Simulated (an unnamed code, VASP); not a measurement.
# TaN in two plane-wave programs, part 2 of 2

Aim: how closely do two programs agree when they are given the same cell, functional and k mesh? The structure shown is the end of the unnamed-code relaxation below.

VASP 6.6.1 and the unnamed code.

So far. Step 3 (VASP: single point, PBEsol, pair 1): The run ends at a pressure of -3.24 GPa.

### Step 6. The unnamed code: relaxation, PBEsol

Level of this step: the unnamed code beside VASP: Kohn-Sham DFT, plane waves, PBEsol (unnamed code).

This run makes the geometry at which the two programs are then compared. The cell compared in this pair holds 64.10 Å³, against 63.59 Å³ for the pair before.

The structure compared here is the end of the unnamed-code relaxation.

File input.yaml:

```yaml
crystal:
  lattice:
    - [3.18600012, 0.0, 0.0]
    - [-1.59300006, 2.7591570404, 0.0]
    - [0.0, 0.0, 7.440390104]
  atoms:
    - { symbol: Ta, position: [0.0, 0.0, 0.0] }
    - { symbol: Ta, position: [0.3333333, 0.6666667, 0.3333333] }
    - { symbol: Ta, position: [0.6666667, 0.3333333, 0.6666667] }
    - { symbol: "N", position: [0.0, 0.0, 0.5] }
    - { symbol: "N", position: [0.3333333, 0.6666667, 0.8333333] }
    - { symbol: "N", position: [0.6666667, 0.3333333, 0.1666667] }
kpoints:
  mp_grid: { grid: [16, 16, 6] }
scf:
  occupations: { method: fermi_dirac, width: 0.05 }
hamiltonian:
  xc: pbesol
  pseudopotentials: { kind: paw, paw: { folder: soft_1 }, xc_functional: pbe }
basis:
  ecutwfc: 600
output:
  forces: true
  stress: true
  write_density: true
  write_potential: true
  elf: true
  volumetric_format: npy
relax:
  f_tol: 0.005
  max_steps: 70
  cell: { stress_tol: 0.02, p_target: 0, fix: [a, b, alpha, beta, gamma] }
```

Command:

```sh
$ dft run input.yaml --threads 4 --pin off --max-ram 10240MiB --backend cpu --events-out ev --progress --plain --runs-dir out
```

Numbers of over 12 decimals in the logs are rounded to 6 here.

What it wrote:

```text
[...]
Crystal: 6 atoms, lattice volume = 65.406 Å³
Basis set: ecut = 600 eV, 2225 PW (Γ), exchange–correlation on 54×54×120 points (8 copies of the dense FFT grid, shifted against one another)
Bands: 33, of which v1, the nominal top of the filled ones, is band 27 counted from 1 (26 counted from 0)
Symmetry: 36 space group operations
[...]
k-points: 162 of 1536
[...]
cell:  # Å, volume = 64.1018 Å³
    - [3.186000, 0, 0]
    - [-1.593000, 2.759157, 0]
    - [0, 0, 7.292025]
  atoms:
    - { symbol: Ta, position: [0, 0, 0] }
    - { symbol: Ta, position: [0.333333, 0.666667, 0.333333] }
    - { symbol: Ta, position: [0.666667, 0.333333, 0.666667] }
    - { symbol: N, position: [0, 0, 0.5] }
    - { symbol: N, position: [0.333333, 0.666667, 0.833333] }
    - { symbol: N, position: [0.666667, 0.333333, 0.166667] }
[key lines of the parts left out:]
SCF converged after 5 iterations
Free energy (F): -30563.855404 eV
Fermi energy:    21.241042 eV
P = ⅓ Tr σ = -6.8607 GPa (-68.607 kbar)
```

Wall time 12 s (4 threads of AMD EPYC 9B45 (Zen 5), shared host); peak memory 0.81 GiB.

### Step 7. VASP: single point, PBEsol, pair 2

The same cell, functional, mesh and smearing now go to VASP, with its own data sets.

File INCAR:

```
SYSTEM = TaN
PREC = Accurate
ENCUT = 600
EDIFF = 1E-06
NELM = 120
ISMEAR = -1
SIGMA = 0.05
LREAL = .FALSE.
ALGO = Normal
GGA = PS
NBANDS = 30
LASPH = .TRUE.
LORBIT = 11
LWAVE = .FALSE.
LCHARG = .FALSE.
ISIF = 2
GGA_COMPAT = .FALSE.
KPAR = 2
```

File POSCAR:

```
TaN
1.0
    3.1860001200      0.0000000000      0.0000000000
   -1.5930000600      2.7591570404      0.0000000000
    0.0000000000      0.0000000000      7.2920251015
Ta N
3 3
Direct
    1.0000000000      1.0000000000      0.0000000000
    0.3333333333      0.6666666667      0.3333333333
    0.6666666667      0.3333333333      0.6666666667
    1.0000000000      1.0000000000      0.5000000000
    0.3333333333      0.6666666667      0.8333333333
    0.6666666667      0.3333333333      0.1666666667
```

File KPOINTS:

```
Automatic mesh
0
Gamma
16 16 6
0 0 0
```

PAW data sets: Ta_pv and N (PBE family, release 64).

Command:

```sh
$ mpirun -np 2 vasp_std
```

What it wrote:

```text
[banner, memory and clock lines left out]
running    2 mpi-ranks, on    1 nodes
[...]
[... a notice as in an earlier step ...]

 LDA part: xc-table for (Slater+PW92), standard interpolation
 POSCAR, INCAR and KPOINTS ok, starting setup
[...]
entering main loop
       N       E                     dE             d eps       ncg     rms          rms(c)
DAV:   1     0.476346775157E+03    0.47635E+03   -0.28761E+04  9728   0.189E+03
DAV:   2    -0.452403396965E+02   -0.52159E+03   -0.50483E+03 11066   0.521E+02
DAV:   3    -0.770893370496E+02   -0.31849E+02   -0.30998E+02 12146   0.120E+02
DAV:   4    -0.779059010667E+02   -0.81656E+00   -0.79541E+00 12614   0.169E+01
[...]
DAV:  11    -0.695502806626E+02    0.25748E-03   -0.91853E-04 12122   0.171E-01    0.253E-02
DAV:  12    -0.695502782261E+02    0.24365E-05   -0.95150E-05 12846   0.551E-02    0.437E-03
DAV:  13    -0.695502778860E+02    0.34012E-06   -0.11909E-06  8408   0.746E-03
   1 F= -.69550278E+02 E0= -.69540704E+02  d E =-.191485E-01
```

From OUTCAR (step 7):

```text
  Total       -3.6879635     -3.6879635      0.3811660      0.0000000     -0.0000000      0.0000000
  in kB      -92.1779040    -92.1779040      9.5269612      0.0000000     -0.0000000      0.0000000
  external PRESSURE =     -58.2762822 kB  Pullay stress =       0.0000000 kB

 POSITION                                       TOTAL-FORCE (eV/Angst)
 -----------------------------------------------------------------------------------
      0.00000      0.00000      0.00000         0.000000      0.000000      0.000000
     -0.00000      1.83944      2.43068         0.000000      0.000000     -0.000000
      1.59300      0.91972      4.86135         0.000000      0.000000      0.000000
      0.00000      0.00000      3.64601        -0.000000      0.000000      0.000000
     -0.00000      1.83944      6.07669         0.000000     -0.000000     -0.000000
      1.59300      0.91972      1.21534        -0.000000      0.000000      0.000000
 -----------------------------------------------------------------------------------
    total drift:                               -0.000000      0.000000      0.000000

  FREE ENERGIE OF THE ION-ELECTRON SYSTEM (eV)
  ---------------------------------------------------
  free  energy   TOTEN  =       -69.5502778860 eV

  energy  without entropy=      -69.5311293987  energy(sigma->0) =      -69.54070364

[... 1 part as in an earlier step ...]

[... 2 further parts left out ...]
[key lines of the parts left out:]
E-fermi :   9.2590
```

The run ends at a pressure of -5.83 GPa.

### Step 8. Differences

What differs besides the data sets and the points named for the pairs above, as far as they apply: the data sets hold 54 valence electrons in the unnamed code (on its PAW soft_1 files) and 48 in VASP. Total energies have different zeros and are not compared.

Compared:

| quantity | unnamed code | VASP | difference |
| --- | --- | --- | --- |
| pressure (GPa) | -6.86 | -5.83 | -1.03 |

### Step 9. What came out

| Item | Value |
| --- | --- |
| difference in pressure (single point, PBEsol, pair 1) | -1.1 GPa |
| difference in pressure (single point, PBEsol, pair 2) | -1.0 GPa |

**Reading.** The difference in pressure is -1.1 GPa (single point, PBEsol, pair 1), beyond the 1 GPa picked in this series as the mark of a large difference. The data sets hold unlike numbers of valence electrons (54 in the unnamed code and 48 in VASP), so part of the differences may come from the potentials. Single point, PBEsol, pair 1, VASP with the data sets Ta_sv_GW and N: the difference in pressure goes from -1.1 to -0.28 GPa. What causes the difference of the single point, PBEsol, pair 2 pair stays open here. Such differences can come from data sets, numerical settings and the points named under the comparisons, not from the functional's error against experiment.

[Lines on the potential files, build, host, timing and source positions are cut from VASP's logs without a mark.]

[Logs are printed without paths, hosts, clocks, repeated set-up lines and the standing remarks that a program may print on its own settings, such as how far it seeks lower states.]

[Hosts, paths, dates, database ids (printed as entryN), source tags and the programs' standing remarks are cut or masked in the printed files.]

[VASP runs that did not converge can be left out without a line of their own.]
